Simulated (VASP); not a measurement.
OSZICAR of a VASP run on Bi$_{2}$S$_{3}$ (space group Pnma):

File OSZICAR:
```
       N       E                     dE             d eps       ncg     rms          rms(c)
DAV:   1     0.178849996371E+04    0.17885E+04   -0.68111E+04   460   0.124E+03
DAV:   2     0.168620682881E+03   -0.16199E+04   -0.15648E+04   500   0.383E+02
DAV:   3    -0.781859158585E+02   -0.24681E+03   -0.23935E+03   560   0.172E+02
DAV:   4    -0.921639881886E+02   -0.13978E+02   -0.13753E+02   536   0.418E+01
DAV:   5    -0.929902692730E+02   -0.82628E+00   -0.82370E+00   664   0.905E+00    0.174E+01
DAV:   6    -0.871646466641E+02    0.58256E+01   -0.12757E+01   600   0.109E+01    0.123E+01
DAV:   7    -0.872632379870E+02   -0.98591E-01   -0.32266E+00   584   0.365E+00    0.665E+00
DAV:   8    -0.872740205679E+02   -0.10783E-01   -0.36424E-01   600   0.259E+00    0.803E-01
DAV:   9    -0.872606446571E+02    0.13376E-01   -0.67064E-02   576   0.102E+00    0.426E-01
DAV:  10    -0.872618188329E+02   -0.11742E-02   -0.10451E-02   608   0.264E-01    0.197E-01
DAV:  11    -0.872624947498E+02   -0.67592E-03   -0.78073E-04   568   0.954E-02    0.123E-01
DAV:  12    -0.872625952365E+02   -0.10049E-03   -0.24926E-04   552   0.562E-02    0.276E-02
DAV:  13    -0.872626475468E+02   -0.52310E-04   -0.78046E-05   512   0.248E-02    0.216E-02
DAV:  14    -0.872626590870E+02   -0.11540E-04   -0.14063E-05   464   0.917E-03    0.927E-03
DAV:  15    -0.872626626411E+02   -0.35541E-05   -0.84621E-06   424   0.102E-02    0.538E-03
DAV:  16    -0.872626628183E+02   -0.17720E-06   -0.86467E-07   328   0.349E-03
   1 F= -.87262663E+02 E0= -.87262663E+02  d E =-.326093E-18
```

**Question.** Which electronic solver shows in the log?

**Answer.** It is blocked Davidson (ALGO = Normal, or the opening steps of other solvers). The INCAR had ALGO = Normal.

**Question.** Can the final energy be trusted as converged?

**Answer.** The calculation finished and met its thresholds. It stopped with EDIFF = 1E-6, NELM = 100 (PBE GGA, plane waves, VASP's PBE PAW potentials (set 64)).

The structure comes from a computed database's Bi2S3 entry. The cell was not relaxed at this level. The k-mesh is coarse (spacing up to 0.57 per Å, 2π included), so the numbers may not be converged in it. The run is one of a series of settings (KPOINTS 1×3×1 Γ-centred mesh against the base run), some of them coarse on purpose.
